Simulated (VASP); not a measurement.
VASP runs on ScTe (space group I4_1md) share one base input (PBE GGA, plane waves, VASP's PBE PAW potentials (set 64)) and change the settings named in each case.

### INCAR
```
LCHARG = .FALSE.
SYSTEM = ScTe
LMAXMIX = 4   ! l cut-off of mixed one-centre charges
SIGMA = 0.1   ! width (eV)
EDIFF = 1E-6
PREC = Accurate
LWAVE = .FALSE.
NELM = 100
GGA = PE
ISIF = 2
LREAL = .FALSE.   ! projection in real space or not
ALGO = Normal   ! blocked Davidson
ENCUT = 300
LASPH = .TRUE.
ISMEAR = 0
```

### POSCAR
```
ScTe
1
   -1.9298570000     1.9298570000     6.5335460000
    1.9298570000    -1.9298570000     6.5335460000
    1.9298570000     1.9298570000    -6.5335460000
Sc Te
2 2
Direct
  0.7500000000   0.7500000000   0.0000000000
  0.5000000000   0.0000000000   0.5000000000
  0.1660000000   0.1660000000   0.0000000000
  0.9160000000   0.4160000000   0.5000000000
```

### KPOINTS
```
kpoints
0
gamma
5 5 5
```

POTCAR, in this order: Sc_sv Te (PBE.64 set). Program: vasp_std.

```
change                                                                                                                                      E(σ→0) (eV/atom)  pressure (GPa)  −TS (eV)
------------------------------------------------------------------------------------------------------------------------------------------  ----------------  --------------  --------
base run                                                                                                                                             -5.7896            2.60   -0.0168
GGA = PS                                                                                                                                             -6.2330           -0.54   -0.0167
GGA_COMPAT = .FALSE., LNONCOLLINEAR = .TRUE., LSORBIT = .TRUE., MAGMOM = 0.0 0.0 0.0 0.0 0.0 0.0 0.0 0.0 0.0 0.0 0.0 0.0, program vasp_ncl           -5.8367               …   -0.0168
KPOINTS 3×3×3 Γ-centred mesh                                                                                                                         -5.7615            2.80   -0.0381
```

Task: Fill in the missing entries.

Result: 
- GGA_COMPAT = .FALSE., LNONCOLLINEAR = .TRUE., LSORBIT = .TRUE., MAGMOM = 0.0 0.0 0.0 0.0 0.0 0.0 0.0 0.0 0.0 0.0 0.0 0.0, program vasp_ncl, pressure (GPa): 2.64

Energies of different potentials or functionals have different zeros.  Unless said otherwise, spin-orbit coupling is left out, though it shifts the bands of the heavy elements here. At 300 eV the pressure can carry a Pulay error.

Left out are runs that ran out of time, are held back, or changed the cell or the kind of run, fixed moments of cells without a moment, rows past the twelfth, gaps on odd meshes, pressures of charged cells and columns that move by less than the noise.

The structure was generated: ScTe was put into an ordered model structure, which need not be its known phase. The cell was not relaxed at this level.
